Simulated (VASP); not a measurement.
OSZICAR of a VASP run on NaHO (space group Cmcm):

### OSZICAR
```
       N       E                     dE             d eps       ncg     rms          rms(c)
DAV:   1     0.274369286374E+03    0.27437E+03   -0.15614E+04  3780   0.186E+03
DAV:   2    -0.112645553918E+02   -0.28563E+03   -0.27711E+03  4576   0.452E+02
DAV:   3    -0.331429291278E+02   -0.21878E+02   -0.21792E+02  4164   0.132E+02
DAV:   4    -0.336587795329E+02   -0.51585E+00   -0.51546E+00  4710   0.225E+01
DAV:   5    -0.336667505381E+02   -0.79710E-02   -0.79701E-02  4404   0.263E+00    0.112E+01
DAV:   6    -0.296193356987E+02    0.40474E+01   -0.20282E+01  5376   0.496E+01    0.400E+00
DAV:   7    -0.295310856472E+02    0.88250E-01   -0.80268E-01  3968   0.636E+00    0.248E+00
DAV:   8    -0.294461658976E+02    0.84920E-01   -0.24783E-01  4676   0.462E+00    0.829E-01
DAV:   9    -0.294366724829E+02    0.94934E-02   -0.36357E-02  4574   0.142E+00    0.195E-01
DAV:  10    -0.294368095316E+02   -0.13705E-03   -0.19363E-03  4062   0.330E-01    0.335E-02
DAV:  11    -0.294368173321E+02   -0.78005E-05   -0.36000E-05  4640   0.575E-02    0.231E-02
DAV:  12    -0.294368133265E+02    0.40056E-05   -0.24817E-05  4320   0.384E-02    0.303E-03
DAV:  13    -0.294368132894E+02    0.37101E-07   -0.67867E-07  4244   0.766E-03
   1 F= -.29436813E+02 E0= -.29436813E+02  d E =0.000000E+00
```

Question: Which electronic solver shows in the log?

Answer: It is blocked Davidson (ALGO = Normal, or the opening steps of other solvers). The INCAR had ALGO = Normal.

Question: Can the final energy be trusted as converged?

Answer: The calculation finished and met its thresholds. It stopped with EDIFF = 1E-7, NELM = 100 (LDA (Ceperley-Alder, Perdew-Zunger), plane waves, VASP's LDA PAW potentials (set 64)).

The structure comes from a computed database's NaHO entry (Cmcm); how it stands against other phases isn't given here. It was relaxed first, which changed the volume by -7 %.
